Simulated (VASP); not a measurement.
Level of theory: RPA correlation on PBE orbitals, VASP's PBE PAW potentials (set 64) (plane waves; VASP).

Input for VASP

**KPOINTS**
```
Automatic mesh
0
Gamma
4 4 4
0 0 0
```

**INCAR**
```
ALGO = ACFDT
ENCUT = 500
ENCUTGW = 300
GGA = PE
ISMEAR = 0
LASPH = .TRUE.
LCHARG = .FALSE.
LREAL = .FALSE.
LWAVE = .FALSE.
NBANDS = 982
NOMEGA = 12
PREC = Normal
SIGMA = 0.01
SYSTEM = ZnS
```

File POSCAR:
```
ZnS
1
    0.0000000000     2.6684410000     2.6684410000
    2.6684410000     0.0000000000     2.6684410000
    2.6684410000     2.6684410000     0.0000000000
Zn S
1 1
Direct
  0.0000000000   0.0000000000   0.0000000000
  0.2500000000   0.2500000000   0.2500000000
```

POTCAR, in this order: Zn_sv_GW S_GW (PBE.64 set). Program: vasp_std. Read from the step before: WAVECAR, WAVEDER.

The resulting files:

File OSZICAR:
```
energies w=
    0.000    0.536    0.000    1.742    0.000    3.400    0.000    5.984
    0.000   10.291    0.000   17.747    0.000   31.011    0.000   55.189
    0.000  100.497    0.000  188.872    0.000  376.877    0.000  914.453
NQ=   1    0.0000    0.0000    0.0000,
 performed       9513000 updates of chi_q(r,r)
NQ=   2    0.2500    0.0000    0.0000,
 performed      19026000 updates of chi_q(r,r)
NQ=   3    0.5000    0.0000    0.0000,
 performed      28539000 updates of chi_q(r,r)
NQ=   4    0.2500    0.2500    0.0000,
 performed      38052000 updates of chi_q(r,r)
NQ=   5    0.5000    0.2500    0.0000,
 performed      47565000 updates of chi_q(r,r)
NQ=   6   -0.2500    0.2500    0.0000,
 performed      57078000 updates of chi_q(r,r)
NQ=   7    0.5000    0.5000    0.0000,
 performed      66591000 updates of chi_q(r,r)
NQ=   8   -0.2500    0.5000    0.2500,
 performed      76104000 updates of chi_q(r,r)
```

**OUTCAR**
```


      cutoff energy     smooth cutoff   RPA   correlation   Hartree contr. to MP2
---------------------------------------------------------------------------------
            300.000           240.000      -28.4433020253      -45.4136207349
            285.714           228.571      -28.1064469260      -44.8601796090
            272.109           217.687      -27.7484333907      -44.2654558012
            259.151           207.321      -27.3690093557      -43.6292357401
            246.811           197.449      -26.9699745788      -42.9549747480
            235.058           188.046      -26.5543283034      -42.2482917947
            223.865           179.092      -26.1194510000      -41.5055987403
            213.204           170.564      -25.6747062726      -40.7436332045
  linear regression
  converged value                          -32.5602222963      -52.3821797612
```
(Selected blocks of OUTCAR.)

The mesh is coarse, so the correlation energy is not converged in k-points.

The compound is ZnS in the zinc blende structure. This cell is one point of a volume scan, at 0.96 of the reference volume. The k-mesh is coarse (spacing up to 0.51 per Å, 2π included), so the numbers may not be converged in it.
